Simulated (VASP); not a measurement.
# Ba2Zr2AsO4 (a cell with a defect) in VASP: settings compared

Aim: see how the results for Ba2Zr2AsO4 (a cell with a defect) move with the level of theory and the settings. Levels: r2SCAN, PBEsol. Tasks: single point.

All numbers are computed with VASP 6.6.1; they aren't measurements. Logs are shortened: lines on timing, memory, paths and dates and some standing lists are left out, and cuts for length are marked.

**1. The cell of the first run**

The cell holds a defect, 9 atoms: a = 8.362 Å, b = 4.181 Å, c = 4.181 Å, α = 90.00°, β = 90.00°, γ = 90.00°.

**2. Single point, r2SCAN, collinear spin**

POSCAR

```
Ba2Zr2AsO4
1.0
    8.3619610000      0.0000000000      0.0000000000
    0.0000000000      4.1809800000      0.0000000000
    0.0000000000      0.0000000000      4.1809800000
Ba Zr O As
2 2 4 1
Direct
    0.0019820000      0.0096710000      0.9887130000
    0.4976890000      0.0262130000      0.9992490000
    0.2484070000      0.4976690000      0.4960360000
    0.7377620000      0.5051590000      0.4978430000
    0.7502590000      0.4956240000      0.0082900000
    0.9980910000      0.4948510000      0.4943510000
    0.2463560000      0.0136380000      0.5008230000
    0.7479630000      0.9959800000      0.4990510000
    0.5049570000      0.4789840000      0.5221940000
```

INCAR.step1

```
SYSTEM = Ba2Zr2AsO4
ALGO = Normal
EDIFF = 1E-4
ENCUT = 520
GGA = PE
ISMEAR = -1
ISPIN = 2
LASPH = .TRUE.
LCHARG = .FALSE.
LMAXMIX = 4
LREAL = .FALSE.
LWAVE = .TRUE.
MAGMOM = 0 0 1 1 0 0 0 0 1
NBANDS = 50
NELECT = 71.0
NELM = 150
PREC = Accurate
SIGMA = 0.05
```

INCAR.step2

```
SYSTEM = Ba2Zr2AsO4
ALGO = Normal
EDIFF = 1E-6
ENCUT = 520
ISIF = 2
ISMEAR = -1
ISPIN = 2
ISTART = 1
LASPH = .TRUE.
LCHARG = .FALSE.
LMAXMIX = 4
LMIXTAU = .TRUE.
LORBIT = 11
LREAL = .FALSE.
LWAVE = .FALSE.
MAGMOM = 0 0 1 1 0 0 0 0 1
METAGGA = R2SCAN
NBANDS = 50
NELECT = 71.0
NELM = 150
PREC = Accurate
SIGMA = 0.05
```

KPOINTS

```
Automatic mesh
0
Gamma
  2 2 2
  0.5 0.5 0.5
```

Potentials or basis: VASP PAW PBE potentials, release 64 (Ba_sv, Zr_sv, O, As).

Run with:

```bash
$ cat potpaw_PBE.64/Ba_sv/POTCAR potpaw_PBE.64/Zr_sv/POTCAR potpaw_PBE.64/O/POTCAR potpaw_PBE.64/As/POTCAR > POTCAR
$ cp INCAR.step1 INCAR
$ mpirun -np 1 vasp_std > vasp.out
$ cp INCAR.step2 INCAR
$ mpirun -np 1 vasp_std > vasp.out
```

OUTCAR:

```text
SYSTEM = Ba2Zr2AsO4
   EDIFF = 1E-6
   ENCUT = 520
   ISIF = 2
   ISMEAR = -1
   ISPIN = 2
   ISTART = 1
   LASPH = .TRUE.
   LORBIT = 11
   LREAL = .FALSE.
   METAGGA = R2SCAN
   NELECT = 71.0
   NELM = 150
   PREC = Accurate

 ion  position               nearest neighbor table
   1  0.002  0.010  0.989-   7 2.89   6 2.90   5 2.93   6 2.93   8 2.95   7 2.96   6 2.98   5 3.01
                             8 3.01   6 3.02   3 3.56   3 3.59   3 3.62   3 3.65   4 3.66   4 3.68
   2  0.498  0.026  0.999-   9 2.75   5 2.88   9 2.89   7 2.96   8 2.96   8 2.96   7 2.97   9 3.04
                             5 3.06   9 3.17   4 3.52   4 3.53   3 3.54   3 3.56   4 3.62   4 3.63
   3  0.248  0.498  0.496-   7 2.02   6 2.09   9 2.15   7 2.16   2 3.54   1 3.56   2 3.56   1 3.59
                             1 3.62   1 3.65   2 3.68   2 3.70
   4  0.738  0.505  0.498-   9 1.95   5 2.05   8 2.05   8 2.13   5 2.14   6 2.18   2 3.52   2 3.53
                             2 3.62   2 3.63   1 3.66   1 3.68   1 3.70   1 3.72
   5  0.750  0.496  0.008-   4 2.05   4 2.14   2 2.88   1 2.93   1 3.01   2 3.06
   6  0.998  0.495  0.494-   3 2.09   4 2.18   1 2.90   1 2.93   1 2.98   1 3.02
   7  0.246  0.014  0.501-   3 2.02   3 2.16   1 2.89   1 2.96   2 2.96   2 2.97
   8  0.748  0.996  0.499-   4 2.05   4 2.13   1 2.95   2 2.96   2 2.96   1 3.01
   9  0.505  0.479  0.522-   4 1.95   3 2.15   2 2.75   2 2.89   2 3.04   2 3.17

  LATTYP: Found a simple tetragonal cell.
 ALAT       =     4.1809800000
 C/A-ratio  =     2.0000002392

  Lattice vectors:

 A1 = (   0.0000000000,   4.1809800000,   0.0000000000)
 A2 = (   0.0000000000,   0.0000000000,   4.1809800000)
 A3 = (   8.3619610000,   0.0000000000,   0.0000000000)

Analysis of symmetry for initial positions (statically):
=====================================================================
 Subroutine PRICEL returns:
 Original cell was already a primitive cell.

 Routine SETGRP: Setting up the symmetry group for a
 simple tetragonal supercell.

 Subroutine GETGRP returns: Found  1 space group operations
 (whereof  1 operations were pure point group operations)
 out of a pool of 16 trial point group operations.

The static configuration has the point symmetry C_1 .

Analysis of symmetry for dynamics (positions and initial velocities):
=====================================================================
 Subroutine PRICEL returns:
 Original cell was already a primitive cell.

 Routine SETGRP: Setting up the symmetry group for a
 simple tetragonal supercell.

 Subroutine GETGRP returns: Found  1 space group operations
 (whereof  1 operations were pure point group operations)
 out of a pool of 16 trial point group operations.

The dynamic configuration has the point symmetry C_1 .

Analysis of structural, dynamic, and magnetic symmetry:
=====================================================================
 Subroutine PRICEL returns:
 Original cell was already a primitive cell.

 Routine SETGRP: Setting up the symmetry group for a
 simple tetragonal supercell.

 Subroutine GETGRP returns: Found  1 space group operations
 (whereof  1 operations were pure point group operations)
 out of a pool of 16 trial point group operations.

The overall configuration has the point symmetry C_1 .

 Subroutine INISYM returns: Found  1 space group operations
 (whereof  1 operations are pure point group operations),
 and found     1 'primitive' translations

----------------------------------------------------------------------------------------

                                     Primitive cell

  volume of cell :     146.1720

  direct lattice vectors                    reciprocal lattice vectors
     8.361961000  0.000000000  0.000000000     0.119589173  0.000000000  0.000000000
     0.000000000  4.180980000  0.000000000     0.000000000  0.239178374  0.000000000
     0.000000000  0.000000000  4.180980000     0.000000000  0.000000000  0.239178374

  length of vectors
     8.361961000  4.180980000  4.180980000     0.119589173  0.239178374  0.239178374

[... 59 lines left out ...]
   dimension x,y,z NGXF=   128 NGYF=   64 NGZF=   64
   ions per type =               2   2   4   1
   NGX,Y,Z   is equivalent  to a cutoff of  12.72, 12.72, 12.72 a.u.
   NGXF,Y,Z  is equivalent  to a cutoff of  25.45, 25.45, 25.45 a.u.
 SYSTEM =  Ba2Zr2AsO4
   PREC   = accura    normal or accurate (medium, high low for compatibility)
   ISTART =      1    job   : 0-new  1-cont  2-samecut
   ICHARG =      0    charge: 1-file 2-atom 10-const
   ISPIN  =      2    spin polarized calculation?
   LNONCOLLINEAR =      F non collinear calculations
   LSORBIT =      F    spin-orbit coupling
   LASPH  =      T    aspherical Exc in radial PAW
   ENCUT  =  520.0 eV  38.22 Ry    6.18 a.u.  15.55  7.77  7.77*2*pi/ulx,y,z
   NELM   =    150;   NELMIN=  2; NELMDL=  0     # of ELM steps
   EDIFF  = 0.1E-05   stopping-criterion for ELM
   LREAL  =      F    real-space projection
   EDIFFG = 0.1E-04   stopping-criterion for IOM
   NSW    =      0    number of steps for IOM
   IBRION =     -1    ionic relax: 0-MD 1-quasi-New 2-CG
   NFREE  =      0    steps in history (QN), initial steepest desc. (CG)
   ISIF   =      2    stress and relaxation
   ISYM   =      2    0-nonsym 1-usesym 2-fastsym
   POTIM  = 0.5000    time-step for ionic-motion
   TEBEG  =    0.0;   TEEND  =   0.0 temperature during run
   PSTRESS=    0.0 pullay stress
   NELECT =      71.0000    total number of electrons
   NUPDOWN=      -1.0000    fix difference up-down
   EMIN   =  10.00;   EMAX   =-10.00  energy-range for DOS
   EFERMI =   0.00;   METHOD = LEGACY
   ISMEAR =    -1;   SIGMA  =   0.05  broadening in eV -4-tet -1-fermi 0-gaus
   EFERMI_NEDOS =   21; number of points for ismear=-14 and -15
   IALGO  =     38    algorithm
   IMIX   =      4    mixing-type and parameters
     AMIX     =   0.40;   BMIX     =  1.00
     AMIX_MAG =   1.60;   BMIX_MAG =  1.00
  volume/ion in A,a.u.               =      16.24       109.60
  Fermi-wavevector in a.u.,A,eV,Ry     =   1.286884  2.431859 22.532217  1.656071
  Thomas-Fermi vector in A             =   2.418932
   LORBIT       =     11    0 simple, 1 ext, 2 COOP (PROOUT), +10 PAW based schemes
   METAGGA = R2SCAN    functional components
   LHFCALC =     F    Hartree Fock is set to
   AEXX    =    0.0000 exact exchange contribution
   IVDW    =     0    specifies the selected vdW correction
   LEPSILON=     F    determine dielectric tensor
   LRPA    =     F    only Hartree local field effects (RPA)
 spin polarized calculation
  energy-cutoff  :      520.00
  volume of cell :      146.17
 maximum number of plane-waves:      3933
 NGX is ok and might be reduce to    64
   NGX = 31   NGY = 15   NGZ = 15

 number of electron      71.0000002 magnetization       0.9999375

 Free energy of the ion-electron system (eV)
  ---------------------------------------------------
  ext. energy  EPLUGINS =         0.00000000
  ---------------------------------------------------
  free energy    TOTEN  =      -163.10283363 eV

  energy without entropy =     -163.09112547  energy(sigma->0) =     -163.09697955

 E-fermi :   4.8838     XC(G=0): -11.1638

 val. band max:        4.7495961061   @ k =   0.2500  -0.2500  -0.2500
 cond. band min:       5.0502048292   @ k =   0.2500   0.2500   0.2500
 fundamental gap:      0.3006087231
 Fermi energy:         4.8838489829

 spin component 1

 k-point     1 :       0.2500    0.2500    0.2500
  band No.  band energies     occupation
      1     -45.2717      1.00000
      2     -43.9239      1.00000
      3     -23.2057      1.00000
      4     -22.7740      1.00000
      5     -22.6654      1.00000
      6     -22.5843      1.00000
[... 189 lines left out ...]
     46      11.7244      0.00000
     47      11.8861      0.00000
 Fermi energy:         4.8838489829

 spin component 2

 k-point     1 :       0.2500    0.2500    0.2500
  band No.  band energies     occupation
      1     -45.3201      1.00000
      2     -43.8018      1.00000
      3     -23.1110      1.00000
      4     -22.9212      1.00000
      5     -22.8167      1.00000
      6     -22.3262      1.00000
[... 189 lines left out ...]
     46      11.7342      0.00000
     47      11.9895      0.00000
 [bands above 47 left out]

------------------------ aborting loop because EDIFF is reached ----------------------------------------

  FORCE on cell =-STRESS in cart. coord.  units (eV):
  Direction    XX          YY          ZZ          XY          YZ          ZX
  --------------------------------------------------------------------------------------
  -------------------------------------------------------------------------------------
  Total       47.0357826     -3.9980672     -4.6704752      1.5932382     -0.9144108     -0.6842441
  in kB      515.5545673    -43.8224194    -51.1926170     17.4633261    -10.0227665     -7.4999324
  external PRESSURE =     140.1798436 kB  Pullay stress =       0.0000000 kB

 VOLUME and BASIS-vectors are now :
 -----------------------------------------------------------------------------
  energy-cutoff  :      520.00
  volume of cell :      146.17
      direct lattice vectors                 reciprocal lattice vectors
     8.361961000  0.000000000  0.000000000     0.119589173  0.000000000  0.000000000
     0.000000000  4.180980000  0.000000000     0.000000000  0.239178374  0.000000000
     0.000000000  0.000000000  4.180980000     0.000000000  0.000000000  0.239178374

 POSITION                                       TOTAL-FORCE (eV/Angst)
 -----------------------------------------------------------------------------------
      0.01657      0.04043      4.13379        -1.942191     -0.181812      0.189689
      4.16166      0.10960      4.17784         1.444908     -2.395011      0.818499
      2.07717      2.08074      2.07392       -11.890914      1.085970     -0.842898
      6.16914      2.11206      2.08147        23.068705      0.995051     -0.842669
      6.27364      2.07219      0.03466        -0.897313      0.073246     -0.595987
      8.34600      2.06896      2.06687         1.990548      0.143381      0.207884
      2.06002      0.05702      2.09393         0.284896     -0.629260     -0.118734
      6.25444      4.16417      2.08652        -0.663310      0.403425      0.094235
      4.22243      2.00262      2.18328       -11.395330      0.505009      1.089981
 -----------------------------------------------------------------------------------
    total drift:                                0.002514      0.002451      0.002394

  FREE ENERGIE OF THE ION-ELECTRON SYSTEM (eV)
  ---------------------------------------------------
  free  energy   TOTEN  =      -163.1028336284 eV

  energy  without entropy=     -163.0911254680  energy(sigma->0) =     -163.09697955

 total charge

# of ion       s       p       d       tot
------------------------------------------
    1        2.005   5.607   0.195   7.807
    2        2.029   5.615   0.411   8.055
    3        2.198   6.033   1.610   9.841
    4        2.240   6.087   1.775  10.101
    5        1.575   3.427   0.000   5.002
    6        1.575   3.391   0.000   4.966
    7        1.575   3.438   0.000   5.013
    8        1.576   3.428   0.000   5.004
    9        1.353   1.932   0.084   3.369
--------------------------------------------------
tot         16.126  38.959   4.075  59.160

 magnetization (x)

# of ion       s       p       d       tot
------------------------------------------
    1       -0.002  -0.006  -0.011  -0.018
    2       -0.002   0.014  -0.027  -0.016
    3       -0.014   0.029  -0.105  -0.089
    4        0.024   0.038   0.103   0.164
    5        0.002   0.077   0.000   0.078
    6        0.010   0.234   0.000   0.244
    7        0.002   0.061   0.000   0.063
    8        0.003   0.141   0.000   0.144
    9        0.012   0.532   0.002   0.546
--------------------------------------------------
tot          0.035   1.119  -0.038   1.116
```

Wall time 4.5 min (1 thread of Intel Xeon Platinum 8259CL at 2.50GHz (Skylake/Cascade Lake), shared host); peak memory 0.36 GiB.

What came out:

```
Free energy                                           : -163.1028 eV
Largest force                                         : 23.106 eV/Å
Net moment                                            : 1.00 μB per cell
Site moments                                          : Ba -0.02; Zr -0.09, +0.16; O +0.08, +0.24, +0.06, +0.14; As +0.55 μB
Valence electrons inside the program's atomic spheres : Ba 7.81, 8.05; Zr 9.84, 10.10; O 5.00, 4.97, 5.01 (each value once); As 3.37
```

Forces on the atoms (eV/Å):
```
Ba   -1.942  -0.182   0.190
Ba    1.445  -2.395   0.818
Zr  -11.891   1.086  -0.843
Zr   23.069   0.995  -0.843
O    -0.897   0.073  -0.596
O     1.991   0.143   0.208
O     0.285  -0.629  -0.119
O    -0.663   0.403   0.094
As  -11.395   0.505   1.090
```

Caveat: the k points lie up to 0.75 Å⁻¹ apart; the cell carries a net charge on a neutralising background, which shifts energy and pressure; the cell is charged against a uniform background, so pressure and absolute levels hang on convention; the PAW data sets were made with another functional, which shifts forces and pressure a little; spin-orbit coupling is left out, which moves the levels of the heavy elements.

(Part 1 of 2 ends here.)
